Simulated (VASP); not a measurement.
A convergence study with VASP on Li₂S (antifluorite): a few settings are varied, all else stays as given below, so the limit is that of these other settings. The cell's lengths are 1 % over those of the tabulated start and one atom is moved, so it is off equilibrium.

```yaml
crystal:
  lattice:
    - [0.00000, 2.88860, 2.88860]
    - [2.88860, 0.00000, 2.88860]
    - [2.88860, 2.88860, 0.00000]
  atoms:
    - { symbol: Li, position: [0.25000, 0.25000, 0.25000] }
    - { symbol: Li, position: [0.75000, 0.75000, 0.75000] }
    - { symbol: S, position: [0.98951, 0.01049, 0.01049] }
```

All values below come from PBE GGA, VASP's PBE PAW potentials (set 64) (plane waves; VASP). The last row used: LREAL = Auto, 700 eV cut-off, 6×6×6 Γ-centred mesh, Gaussian smearing of 0.050 eV, potentials Li_sv S.

Gaps are read on the run's mesh, which can miss a band edge.

| setting | E (eV/atom) | pressure (GPa) | largest force (eV/Å) | gap on the mesh (eV) | plane waves |
|---|---|---|---|---|---|
| ENCUT = 400, LREAL = .FALSE., PREC = Normal | -4.0142 | -3.38 | 0.197 | 3.387 | 899 |
| ENCUT = 500, LREAL = .FALSE., PREC = Normal | -3.9943 | -1.51 | 0.191 | 3.405 | 1243 |
| ENCUT = 600, LREAL = .FALSE., PREC = Normal | -3.9941 | -1.47 | 0.191 | 3.405 | 1639 |
| ENCUT = 700, LREAL = .FALSE., PREC = Normal | -3.9937 | -1.50 | 0.191 | 3.406 | 2085 |
| ENCUT = 500, LREAL = .FALSE., PREC = Accurate | -3.9942 | -1.51 | 0.191 | 3.404 | 1243 |
| ENCUT = 600, LREAL = .FALSE., PREC = Accurate | -3.9940 | -1.47 | 0.191 | 3.405 | 1639 |
| ENCUT = 400, LREAL = Auto, PREC = Normal | -4.0135 | -3.33 | 0.200 | 3.387 | 899 |
| ENCUT = 500, LREAL = Auto, PREC = Normal | -3.9940 | -1.45 | 0.180 | 3.404 | 1243 |
| ENCUT = 600, LREAL = Auto, PREC = Normal | -3.9944 | -1.81 | 0.179 | 3.405 | 1639 |
| ENCUT = 700, LREAL = Auto, PREC = Normal | -3.9927 | -2.11 | 0.189 | 3.405 | 2085 |
| ENCUT = 400, LREAL = Auto, PREC = Accurate | -4.0134 | -3.39 | 0.197 | 3.387 | 899 |
| ENCUT = 500, LREAL = Auto, PREC = Accurate | -3.9940 | -1.51 | 0.194 | 3.404 | 1243 |
| ENCUT = 600, LREAL = Auto, PREC = Accurate | -3.9946 | -1.51 | 0.189 | 3.405 | 1639 |
| ENCUT = 700, LREAL = Auto, PREC = Accurate | -3.9946 | -1.44 | 0.190 | 3.406 | 2085 |

Left out are rungs that failed or repeat a setting and relaxations that didn't move; long series are thinned to 24 rows.

The compound is Li2S in the antifluorite structure. The cell was not relaxed at this level, it is distorted from the ideal structure.
